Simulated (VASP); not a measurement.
The cell holds one TaC (rock salt) (100) slab, with vacuum along c, ions free to move until forces fall under 0.03 eV/Å, no reconstruction beyond this cell, dipole correction on.

```
CELL_PARAMETERS angstrom
      3.16682     0.00000     0.00000
      0.00000     3.16682     0.00000
      0.00000     0.00000    28.49808
ATOMIC_POSITIONS crystal
  Ta 0.00000 0.50000 0.30861
  Ta 0.50000 0.00000 0.38376
  Ta 0.00000 0.50000 0.45958
  Ta 0.50000 0.00000 0.54042
  Ta 0.00000 0.50000 0.61624
  Ta 0.50000 0.00000 0.69139
  C  0.00000 0.50000 0.38160
  C  0.50000 0.00000 0.30158
  C  0.00000 0.50000 0.53844
  C  0.50000 0.00000 0.46156
  C  0.00000 0.50000 0.69842
  C  0.50000 0.00000 0.61840
```

Method: PBE GGA, VASP's PBE PAW potentials (set 64) (plane waves; VASP). Numerical set-up: 450 eV cut-off, 9×9×1 Γ-centred mesh, first-order Methfessel-Paxton smearing of 0.10 eV, potentials Ta_pv C.

Slab and bulk use different k-meshes, so the surface energy is good to a few per cent at best. Unless said otherwise, spin-orbit coupling is left out, though it shifts the bands of the heavy elements here.

Question: Predict its surface energy, work function, band gap (on the k-mesh).

Answer: 
```
Property                                                    Result
------------------------  ----------------------------------------
surface energy                                           1.50 J/m²
work function                                              3.67 eV
band gap (on the k-mesh)  none (metal, semimetal or under 0.01 eV)
```

The cell is a thin slab with vacuum, built from TaC (rock salt): (100) face.
